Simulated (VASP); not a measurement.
# BaHfGe (P1) in VASP: single point with PBE

Aim: the single point of BaHfGe with PBE.

Program: VASP 6.6.1. These are calculated values, not measurements. Logs are shortened: lines on timing, memory, paths and dates and some standing lists are left out, and cuts for length are marked.

## 1. Starting point

The typed cell holds 6 atoms: a = 4.809 Å, b = 4.566 Å, c = 8.640 Å, α = 93.73°, β = 89.53°, γ = 120.37°.

The cell was built by a generator and needn't be a form met in nature.

## 2. Single point, PBE

INCAR reads:

```
SYSTEM = BaHfGe
PREC     = Accurate       ! precision mode
ENCUT    = 520            ! plane-wave cutoff, eV
EDIFF    = 1E-7           ! SCF threshold, eV
ISMEAR   = -1             ! smearing method
SIGMA    = 0.1            ! smearing width, eV
LREAL    = .FALSE.        ! projectors in reciprocal space
LASPH    = .TRUE.         ! aspherical terms in the spheres
NELM     = 100            ! most SCF steps
ALGO     = Fast           ! electronic algorithm
ISIF     = 2              ! what is computed and relaxed
LWAVE    = .FALSE.        ! write WAVECAR
LCHARG   = .TRUE.         ! write CHGCAR
GGA      = PE             ! functional
LELF     = .TRUE.         ! ELF
LVHAR    = .TRUE.       
NBANDS   = 43             ! bands
```

KPOINTS reads:

```
Automatic mesh
0
Gamma
  4 5 2
  0.5 0 0
```

POSCAR reads:

```
BaHfGe
1.0
    4.8090577300      0.0572663500      0.0198312700
   -2.3549342600      3.9092861800     -0.1450853100
    0.0396625500     -0.3121606900      8.6346325400
Ba Ge Hf
2 2 2
Direct
    0.9860460000      0.9987340000      0.9988940000
    0.9983720000      0.9980000000      0.4944080000
    0.3585980000      0.6786690000      0.7575580000
    0.6405700000      0.3209830000      0.2493910000
    0.3368810000      0.6558360000      0.2555970000
    0.6443910000      0.3271580000      0.7522010000
```

Potentials or basis: VASP PAW PBE potentials, release 64 (Ba_sv, Ge_d, Hf_pv).

The run is started by

```sh
$ cat potpaw_PBE.64/Ba_sv/POTCAR potpaw_PBE.64/Ge_d/POTCAR potpaw_PBE.64/Hf_pv/POTCAR > POTCAR
$ mpirun -np 1 vasp_std > vasp.out
```

OUTCAR:

```text
SYSTEM = BaHfGe
   PREC = Accurate
   ENCUT = 520
   EDIFF = 1E-7
   ISMEAR = -1
   LREAL = .FALSE.
   LASPH = .TRUE.
   NELM = 100
   ISIF = 2
   GGA = PE

 ion  position               nearest neighbor table
   1  0.986  0.999  0.999-   6 3.28   3 3.29   5 3.29   4 3.41   4 3.43   3 3.45   6 3.51   3 3.51
                             6 3.53   5 3.54   4 3.55   5 3.66   2 4.28   2 4.36
   2  0.998  0.998  0.494-   4 3.29   5 3.38   5 3.39   3 3.40   5 3.43   6 3.44   4 3.45   6 3.49
                             3 3.54   4 3.56   6 3.58   3 3.65   1 4.28   1 4.36
   3  0.359  0.679  0.758-   6 2.56   6 2.59   6 2.97   1 3.29   2 3.40   1 3.45   1 3.51   2 3.54
                             2 3.65
   4  0.641  0.321  0.249-   5 2.59   5 2.63   5 2.89   2 3.29   1 3.41   1 3.43   2 3.45   1 3.55
                             2 3.56
   5  0.337  0.656  0.256-   4 2.59   4 2.63   4 2.89   1 3.29   2 3.38   2 3.39   2 3.43   1 3.54
                             1 3.66
   6  0.644  0.327  0.752-   3 2.56   3 2.59   3 2.97   1 3.28   2 3.44   2 3.49   1 3.51   1 3.53
                             2 3.58

  LATTYP: Found a triclinic cell.
 ALAT       =     4.5661015706
 B/A-ratio  =     1.0218875117
 C/A-ratio  =     1.8922847511
 COS(alpha) =     0.0551237921
 COS(beta)  =     0.0650521059
 COS(gamma) =     0.4574033016

  Lattice vectors:

 A1 = (  -2.3549342600,   3.9092861800,  -0.1450853100)
 A2 = (   2.4541234700,   3.9665525300,  -0.1252540400)
 A3 = (  -0.0396625500,   0.3121606900,  -8.6346325400)

Analysis of symmetry for initial positions (statically):
=====================================================================
 Subroutine PRICEL returns:
 Original cell was already a primitive cell.

 Routine SETGRP: Setting up the symmetry group for a
 triclinic supercell.

 Subroutine GETGRP returns: Found  1 space group operations
 (whereof  1 operations were pure point group operations)
 out of a pool of  2 trial point group operations.

The static configuration has the point symmetry C_1 .

Analysis of symmetry for dynamics (positions and initial velocities):
=====================================================================
 Subroutine PRICEL returns:
 Original cell was already a primitive cell.

 Routine SETGRP: Setting up the symmetry group for a
 triclinic supercell.

 Subroutine GETGRP returns: Found  1 space group operations
 (whereof  1 operations were pure point group operations)
 out of a pool of  2 trial point group operations.

[... 104 lines left out ...]
   LREAL  =      F    real-space projection
   EDIFFG = 0.1E-05   stopping-criterion for IOM
   NSW    =      0    number of steps for IOM
   IBRION =     -1    ionic relax: 0-MD 1-quasi-New 2-CG
   NFREE  =      0    steps in history (QN), initial steepest desc. (CG)
   ISIF   =      2    stress and relaxation
   ISYM   =      2    0-nonsym 1-usesym 2-fastsym
   POTIM  = 0.5000    time-step for ionic-motion
   TEBEG  =    0.0;   TEEND  =   0.0 temperature during run
   PSTRESS=    0.0 pullay stress
   NELECT =      68.0000    total number of electrons
   NUPDOWN=      -1.0000    fix difference up-down
   EMIN   =  10.00;   EMAX   =-10.00  energy-range for DOS
   EFERMI =   0.00;   METHOD = LEGACY
   ISMEAR =    -1;   SIGMA  =   0.10  broadening in eV -4-tet -1-fermi 0-gaus
   EFERMI_NEDOS =   21; number of points for ismear=-14 and -15
   IALGO  =     68    algorithm
   IMIX   =      4    mixing-type and parameters
     AMIX     =   0.40;   BMIX     =  1.00
     AMIX_MAG =   1.60;   BMIX_MAG =  1.00
  volume/ion in A,a.u.               =      27.21       183.65
  Fermi-wavevector in a.u.,A,eV,Ry     =   1.222529  2.310244 20.334944  1.494576
  Thomas-Fermi vector in A             =   2.357672
   LORBIT       =      0    0 simple, 1 ext, 2 COOP (PROOUT), +10 PAW based schemes
   GGA     = PE    functional components
   LHFCALC =     F    Hartree Fock is set to
   AEXX    =    0.0000 exact exchange contribution
   IVDW    =     0    specifies the selected vdW correction
   LEPSILON=     F    determine dielectric tensor
   LRPA    =     F    only Hartree local field effects (RPA)
 non-spin polarized calculation
 RMM-DIIS sequential band-by-band and
  energy-cutoff  :      520.00
  volume of cell :      163.29
 maximum number of plane-waves:      4415
   NGX = 17   NGY = 17   NGZ = 33

 number of electron      67.9999988 magnetization

 Free energy of the ion-electron system (eV)
  ---------------------------------------------------
  ext. energy  EPLUGINS =         0.00000000
  ---------------------------------------------------
  free energy    TOTEN  =       -31.53260110 eV

  energy without entropy =      -31.31244872  energy(sigma->0) =      -31.42252491

 E-fermi :   4.2625     XC(G=0): -10.0984

 val. band max:        4.2605875007   @ k =   0.1250   0.0000   0.5000
 cond. band min:       4.2751624611   @ k =  -0.1250   0.2000   0.5000
 fundamental gap:      0.0145749604
 Fermi energy:         4.2624935590

 k-point     1 :       0.1250   -0.0000    0.0000
  band No.  band energies     occupation
      1     -27.0938      2.00000
      2     -27.0822      2.00000
      3     -27.0141      2.00000
      4     -26.9961      2.00000
      5     -26.9545      2.00000
      6     -26.9513      2.00000
[... 909 lines left out ...]
     42       6.5111      0.00000
     43       7.1749      0.00000

------------------------ aborting loop because EDIFF is reached ----------------------------------------

  FORCE on cell =-STRESS in cart. coord.  units (eV):
  Direction    XX          YY          ZZ          XY          YZ          ZX
  --------------------------------------------------------------------------------------
  -------------------------------------------------------------------------------------
  Total        4.5464540      8.6788026      7.0146653     -1.9182583      2.1150775     -0.0354943
  in kB       44.6094707     85.1557692     68.8273768    -18.8218088     20.7529841     -0.3482673
  external PRESSURE =      66.1975389 kB  Pullay stress =       0.0000000 kB

 VOLUME and BASIS-vectors are now :
 -----------------------------------------------------------------------------
  energy-cutoff  :      520.00
  volume of cell :      163.29
      direct lattice vectors                 reciprocal lattice vectors
     4.809057730  0.057266350  0.019831270     0.206443834  0.124492563  0.003552392
    -2.354934260  3.909286180 -0.145085310    -0.003066129  0.254295870  0.009207431
     0.039662550 -0.312160690  8.634632540    -0.000525661  0.003986939  0.115959239

 POSITION                                       TOTAL-FORCE (eV/Angst)
 -----------------------------------------------------------------------------------
      2.42962      3.64899      8.49974         0.208085     -0.007071      0.215516
      2.47061      3.80431      4.14404        -0.057239      0.042043      0.504489
      0.15634      2.43717      6.44988        -1.325896     -0.813447     -0.134944
      2.33454      1.21365      2.11953         1.059491      0.227797     -0.115095
      0.08577      2.50336      2.11851        -0.987148     -0.099923     -0.191680
      2.35831      1.08105      6.46029         1.102707      0.650601     -0.278286
 -----------------------------------------------------------------------------------
    total drift:                               -0.000268      0.000092     -0.000855

  FREE ENERGIE OF THE ION-ELECTRON SYSTEM (eV)
  ---------------------------------------------------
  free  energy   TOTEN  =       -31.5326011049 eV

  energy  without entropy=      -31.3124487237  energy(sigma->0) =      -31.42252491
```

Run time: 9.9 min. Hardware: 1 thread of Intel Xeon Platinum 8488C (Sapphire Rapids), shared host; peak memory 0.37 GiB.

What came out:

* Free energy: -31.5326 eV
* Pressure: 6.6 GPa
* Largest force: 1.561 eV/Å
* Band gap on the k mesh: none (metal or under the smearing width)

Forces in eV/Å, atoms in the order of the input:
```
Ba   0.208 -0.007  0.216
Ba  -0.057  0.042  0.504
Ge  -1.326 -0.813 -0.135
Ge   1.059  0.228 -0.115
Hf  -0.987 -0.100 -0.192
Hf   1.103  0.651 -0.278
```

Caveat: the k mesh is coarse (spacing up to 0.38 Å⁻¹), so the values aren't converged; forces of over 1 eV/Å show positions far from the minimum, so gaps and moduli don't describe the material at rest. Spin-orbit coupling is left out, which matters for the levels of Ba, Hf.
